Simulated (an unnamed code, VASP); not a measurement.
# Cross-check of MoSeS (2H-MoSSe, 1 layer) between VASP and the unnamed code, part 2 of 2

One calculation is typed for both programs; each brings its own data sets. How far apart do they land? Of the first pair: The structure shown is the start of the unnamed-code relaxation below; VASP solves that cell, so the two are compared at the walk's first step.

VASP 6.6.1 and the unnamed code.

So far: Starting point; the unnamed code: relaxation, PBE.

**3. VASP: single point, PBE, start cell, pair 1**

Level of this step: PBE, no spin polarisation; plane waves and PAW (Se, Mo_sv, S) (VASP).

The same cell, functional, mesh and smearing now go to VASP, with its own data sets.

Lines of VASP's logs that name or quote its potential files are left out.

Input file INCAR:

```
SYSTEM = MoSeS
PREC = Accurate
ENCUT = 400
EDIFF = 1E-06
NELM = 120
ISMEAR = -1
SIGMA = 0.05
LREAL = .FALSE.
ALGO = Normal
GGA = PE
NBANDS = 19
LASPH = .TRUE.
LORBIT = 11
LWAVE = .FALSE.
LCHARG = .FALSE.
ISIF = 2
LDIPOL = .TRUE.
IDIPOL = 3
DIPOL = 0.5 0.5 0.502
LVHAR = .TRUE.
GGA_COMPAT = .FALSE.
EFERMI = MIDGAP
NELMDL = -8
```

Input file POSCAR:

```
MoSeS
1.0
    3.2500000000      0.0000000000      0.0000000000
   -1.6250000000      2.8145830000      0.0000000000
    0.0000000000      0.0000000000     20.3930710000
Se Mo S
1 1 1
Direct
    0.3333332149      0.6666664298      0.4168082384
    0.0000000000      0.0000000000      0.5054866430
    0.3333332149      0.6666664298      0.5831917616
```

Input file KPOINTS:

```
Automatic mesh
0
Gamma
12 12 1
0 0 0
```

The projector-augmented-wave data sets are Se, Mo_sv and S (PBE family, release 64).

The run is started by

```
> mpirun -np 1 vasp_std
```

Numbers of over 12 decimals in the logs are rounded to 6 here.

Output:

```text
[banner, memory and clock lines left out]
running    1 mpi-ranks, on    1 nodes
 distrk:  each k-point on    1 cores,    1 groups
 distr:  one band on    1 cores,    1 groups

 POSCAR found type information on POSCAR SeMoS
 POSCAR found :  3 types and       3 ions
 LDA part: xc-table for (Slater+PW92), standard interpolation
 POSCAR, INCAR and KPOINTS ok, starting setup
 FFT: planning ... GRIDC
 FFT: planning ... GRID_SOFT
 FFT: planning ... GRID
 WAVECAR not read
 entering main loop
       N       E                     dE             d eps       ncg     rms          rms(c)
DAV:   1     0.124152591139E+03    0.12415E+03   -0.12294E+04  1018   0.884E+02
DAV:   2    -0.133322770836E+02   -0.13748E+03   -0.13566E+03   990   0.210E+02
DAV:   3    -0.220483566641E+02   -0.87161E+01   -0.86380E+01   963   0.479E+01
DAV:   4    -0.221698137562E+02   -0.12146E+00   -0.12111E+00   930   0.600E+00
DAV:   5    -0.221722995012E+02   -0.24857E-02   -0.24854E-02   938   0.835E-01
DAV:   6    -0.221723934471E+02   -0.93946E-04   -0.93945E-04   956   0.148E-01
DAV:   7    -0.221723975487E+02   -0.41015E-05   -0.41016E-05   941   0.277E-02
DAV:   8    -0.221723977735E+02   -0.22484E-06   -0.22480E-06   874   0.612E-03    0.180E+01
DAV:   9    -0.213461872134E+02    0.82621E+00   -0.12279E+01   789   0.203E+01    0.725E+00
DAV:  10    -0.210878130412E+02    0.25837E+00   -0.81561E+00   813   0.150E+01    0.514E+00
DAV:  11    -0.207998203543E+02    0.28799E+00   -0.19012E+00   791   0.730E+00    0.132E+00
DAV:  12    -0.207918169533E+02    0.80034E-02   -0.12681E-01   900   0.222E+00    0.587E-01
DAV:  13    -0.207876750514E+02    0.41419E-02   -0.24888E-02   899   0.104E+00    0.347E-01
DAV:  14    -0.207867813862E+02    0.89367E-03   -0.71378E-03   846   0.536E-01    0.893E-02
[...]
DAV:  20    -0.207869019923E+02   -0.53114E-04   -0.50104E-06   967   0.117E-02    0.642E-03
DAV:  21    -0.207869367896E+02   -0.34797E-04   -0.19129E-06   745   0.611E-03    0.400E-03
DAV:  22    -0.207869572722E+02   -0.20483E-04   -0.11837E-06   766   0.343E-03    0.141E-03
DAV:  23    -0.207869609798E+02   -0.37076E-05   -0.50564E-07   725   0.240E-03    0.108E-03
DAV:  24    -0.207869681168E+02   -0.71371E-05   -0.30568E-07   624   0.188E-03    0.115E-03
DAV:  25    -0.207869702730E+02   -0.21561E-05   -0.27495E-08   537   0.713E-04    0.485E-04
DAV:  26    -0.207869736997E+02   -0.34267E-05   -0.12179E-07   629   0.983E-04    0.638E-04
DAV:  27    -0.207869741483E+02   -0.44864E-06   -0.91520E-09   517   0.403E-04
   1 F= -.20786974E+02 E0= -.20786974E+02  d E =-.670771E-07
```

From OUTCAR (step 3):

```text
ion  position               nearest neighbor table
   1  0.333  0.667  0.417-   2 2.61   2 2.61   2 2.61
   2  0.000  0.000  0.505-   3 2.46   3 2.46   3 2.46   1 2.61   1 2.61   1 2.61
   3  0.333  0.667  0.583-   2 2.46   2 2.46   2 2.46

  LATTYP: Found a hexagonal cell.
 ALAT       =     3.2500000000
 C/A-ratio  =     6.2747910769

 Subroutine GETGRP returns: Found  6 space group operations
 (whereof  6 operations were pure point group operations)

The static configuration has the point symmetry C_3v.

 Found     19 irreducible k-points:

   k-points           NKPTS =     19   k-points in BZ     NKDIM =     19   number of bands    NBANDS=     19

   dimension x,y,z NGX =    24 NGY =   24 NGZ =  140
   dimension x,y,z NGXF=    48 NGYF=   48 NGZF=  280

   ENCUT  =  400.0 eV  29.40 Ry    5.42 a.u.   5.30  5.30 33.26*2*pi/ulx,y,z

   NELECT =      26.0000    total number of electrons

 k-points in reciprocal lattice and weights: Automatic mesh
   0.00000000  0.00000000  0.00000000       0.007
   0.08333333 -0.00000000  0.00000000       0.042
   0.16666667 -0.00000000  0.00000000       0.042
   0.25000000 -0.00000000  0.00000000       0.042
   0.33333333 -0.00000000  0.00000000       0.042
   0.41666667 -0.00000000  0.00000000       0.042
   0.50000000 -0.00000000  0.00000000       0.021
   0.08333333  0.08333333  0.00000000       0.042
   0.16666667  0.08333333  0.00000000       0.083
[...]
0.33333333  0.25000000  0.00000000       0.083
   0.33333333  0.33333333  0.00000000       0.014

 dipolmoment           0.000000      0.000000      0.038992 electrons x Angstroem

 average (electrostatic) potential at core
       1 -59.9952       2 -83.5595       3 -93.1342

 E-fermi :  -1.1763

 k-point     1 :       0.0000    0.0000    0.0000
  band No.  band energies     occupation
    ...
      9      -4.0184      2.00000
     10      -4.0175      2.00000
     11      -2.7636      2.00000
     12      -2.7636      2.00000
     13      -2.1021      2.00000
     14       0.8500      0.00000
     15       0.8500      0.00000
     16       1.0224      0.00000
     17       1.0224      0.00000
     18       2.7173      0.00000
    ...

 k-point     2 :       0.0833   -0.0000    0.0000
  band No.  band energies     occupation
    ...
      9      -3.9985      2.00000
     10      -3.9552      2.00000
     11      -2.8838      2.00000
     12      -2.8367      2.00000
     13      -2.1093      2.00000
     14       0.5845      0.00000
     15       0.7048      0.00000
     16       0.8519      0.00000
     17       1.0346      0.00000
     18       2.9051      0.00000
    ...

 k-point     3 :       0.1667   -0.0000    0.0000
  band No.  band energies     occupation
    ...
      9      -4.3822      2.00000
     10      -3.8665      2.00000
     11      -3.0817      2.00000
     12      -3.0688      2.00000
     13      -2.2537      2.00000
     14      -0.0359      0.00000
     15       0.5804      0.00000
     16       0.5831      0.00000
     17       1.3213      0.00000
     18       3.3226      0.00000
    ...

  Total       -1.3779752     -1.3779757     -4.2140569      0.0000000      0.0000000      0.0000000
  in kB      -11.8351004    -11.8351041    -36.1935287      0.0000000      0.0000000      0.0000000
  external PRESSURE =     -19.9545777 kB  Pullay stress =       0.0000000 kB

  energy-cutoff  :      400.00
  volume of cell :      186.54
      direct lattice vectors                 reciprocal lattice vectors
     3.250000000  0.000000000  0.000000000     0.307692308  0.177646209  0.000000000
    -1.625000000  2.814583000  0.000000000     0.000000000  0.355292418  0.000000000
     0.000000000  0.000000000 20.393071000     0.000000000  0.000000000  0.049036263

 POSITION                                       TOTAL-FORCE (eV/Angst)
 -----------------------------------------------------------------------------------
      0.00000      1.87639      8.50000        -0.000000      0.000000      1.395149
      0.00000      0.00000     10.30843        -0.000000     -0.000000     -0.402933
      0.00000      1.87639     11.89307         0.000000      0.000000     -0.992216
 -----------------------------------------------------------------------------------
    total drift:                                0.000000      0.000557      0.000456

  FREE ENERGIE OF THE ION-ELECTRON SYSTEM (eV)
  ---------------------------------------------------
  free  energy   TOTEN  =       -20.7869741483 eV

  energy  without entropy=      -20.7869740812  energy(sigma->0) =      -20.78697411

 vacuum level on the upper side and lower side of the slab         4.053         3.281

 total charge
# of ion       s       p       d       tot
------------------------------------------
    1        1.482   2.287   0.052   3.820
    2        2.264   6.177   3.844  12.285
    3        1.362   2.307   0.000   3.669
--------------------------------------------------
tot          5.107  10.771   3.896  19.774

[... 3 further parts left out ...]
```

**4. Comparison**

Known differences besides the potentials themselves: the data sets hold 36 valence electrons in the unnamed code (on its default PAW (the set named soft_2) files) and 26 in VASP; the cutoff is 420 eV in the unnamed code and 400 eV in VASP. Total energies have different zeros and are not compared.

Forces (eV/Å; atoms numbered as in POSCAR):

| atom | unnamed code x, y, z | VASP x, y, z |
| --- | --- | --- |
| Se1 | 0.000, 0.000, 1.422 | 0.000, 0.000, 1.395 |
| Mo2 | 0.000, 0.000, -0.432 | 0.000, 0.000, -0.403 |
| S3 | 0.000, 0.000, -0.990 | 0.000, 0.000, -0.992 |

The forces differ by 13 meV/Å r.m.s., which is 2.3 % of the r.m.s. force of 0.586 eV/Å (both taken over all components). Where the cell holds vacuum, a pressure given here is an average over it and none of the material.

**5. The unnamed code: relaxation, PBE**

This run makes the geometry at which the two programs are then compared.

The structure compared here is the end of the unnamed-code relaxation.

This is the run of step 2 again, met here at its other cell.

**6. VASP: single point, PBE, cell relaxed in part, pair 2**

The same cell, functional, mesh and smearing now go to VASP, with its own data sets.

INCAR, as its differences from that of step 3:

```diff
@@ -2,3 +2,3 @@
 PREC = Accurate
-ENCUT = 400
+ENCUT = 500
 EDIFF = 1E-06
```

Input file POSCAR:

```
MoSeS
1.0
    3.2513147286      0.0000000000      0.0000000000
   -1.6256573643      2.8157211506      0.0000000000
    0.0000000000      0.0000000000     20.3930713782
Se Mo S
1 1 1
Direct
    0.3333333333      0.6666666667      0.4211493168
    0.0000000000      0.0000000000      0.5047010465
    0.3333333333      0.6666666667      0.5796362932
```

KPOINTS is that of step 3.

The run is started by

```
> mpirun -np 1 vasp_std
```

Output:

```text
[... set-up lines as in an earlier step ...]
 entering main loop
       N       E                     dE             d eps       ncg     rms          rms(c)
DAV:   1     0.145019116050E+03    0.14502E+03   -0.13275E+04   994   0.105E+03
DAV:   2    -0.120604286517E+02   -0.15708E+03   -0.15461E+03   995   0.230E+02
DAV:   3    -0.220598709385E+02   -0.99994E+01   -0.99449E+01   943   0.525E+01
DAV:   4    -0.221946979388E+02   -0.13483E+00   -0.13460E+00   923   0.659E+00
[...]
DAV:  24    -0.208930469165E+02   -0.64224E-05   -0.23463E-07   628   0.203E-03    0.697E-04
DAV:  25    -0.208930502935E+02   -0.33770E-05   -0.10190E-07   654   0.918E-04    0.315E-04
DAV:  26    -0.208930510790E+02   -0.78554E-06   -0.92388E-09   514   0.471E-04
   1 F= -.20893051E+02 E0= -.20893051E+02  d E =-.158103E-07
```

Hardware: 1 MPI rank of Intel Xeon Platinum 8488C (Sapphire Rapids), shared host.

OUTCAR, selected parts (step 6):

```text
  Total        0.0195344      0.0195344      0.0282187      0.0000000     -0.0000000      0.0000000
  in kB        0.1676405      0.1676405      0.2421677      0.0000000     -0.0000000      0.0000000
  external PRESSURE =       0.1924829 kB  Pullay stress =       0.0000000 kB

 POSITION                                       TOTAL-FORCE (eV/Angst)
 -----------------------------------------------------------------------------------
     -0.00000      1.87715      8.58853         0.000000     -0.000000     -0.033670
      0.00000      0.00000     10.29240         0.000000      0.000000      0.043899
     -0.00000      1.87715     11.82056        -0.000000     -0.000000     -0.010229
 -----------------------------------------------------------------------------------
    total drift:                                0.000000     -0.000000     -0.000060

  FREE ENERGIE OF THE ION-ELECTRON SYSTEM (eV)
  ---------------------------------------------------
  free  energy   TOTEN  =       -20.8930510790 eV

  energy  without entropy=      -20.8930510632  energy(sigma->0) =      -20.89305107

[... 1 part as in an earlier step ...]

[... 2 further parts left out ...]
[key lines of the parts left out:]
E-fermi :  -1.1547
```

**7. Differences**

What differs besides the data sets and the points named for the pairs above, as far as they apply: the data sets hold 36 valence electrons in the unnamed code (on its default PAW (the set named soft_2) files) and 26 in VASP; the cutoff is 420 eV in the unnamed code and 500 eV in VASP; the unnamed code's pressure holds a Pulay correction, VASP's none. Total energies have different zeros and are not compared.

Compared:

| quantity | unnamed code | VASP | difference |
| --- | --- | --- | --- |
| pressure (GPa) | 0.00 | 0.02 | -0.02 |
| gap on the k mesh (eV) | 1.555 | 1.562 | -0.008 |

The largest component of a force difference here is 42 meV/Å. A gap on the mesh is an upper bound, since the band edges may lie between its points. Where the cell holds vacuum, a pressure given here is an average over it and none of the material.

**8. Results**

```yaml
r_m_s_force_difference_single_point_pbe_start_cell_pair_1: 2.3 % of the r.m.s. force
r_m_s_force_difference_single_point_pbe_cell_relaxed_in_part_pair_2: 18 meV/Å
```

What this shows: The r.m.s. force difference is 18 meV/Å (single point, PBE, cell relaxed in part, pair 2), beyond the 12 meV/Å picked in this series as the mark of a large difference. The data sets hold unlike numbers of valence electrons (36 in the unnamed code and 26 in VASP), so part of the differences may come from the potentials. What causes the difference of the single point, PBE, cell relaxed in part, pair 2 pair stays open here. How closely two codes agree says nothing of how well the functional describes the real material.

[Lines on the potential files, build, host, timing and source positions are cut from VASP's logs without a mark.]

[Logs are printed without paths, hosts, clocks, repeated set-up lines and the standing remarks that a program may print on its own settings, such as how far it seeks lower states.]

[Hosts, paths, dates, database ids (printed as entryN), source tags and the programs' standing remarks are cut or masked in the printed files.]

[VASP runs that did not converge can be left out without a line of their own.]
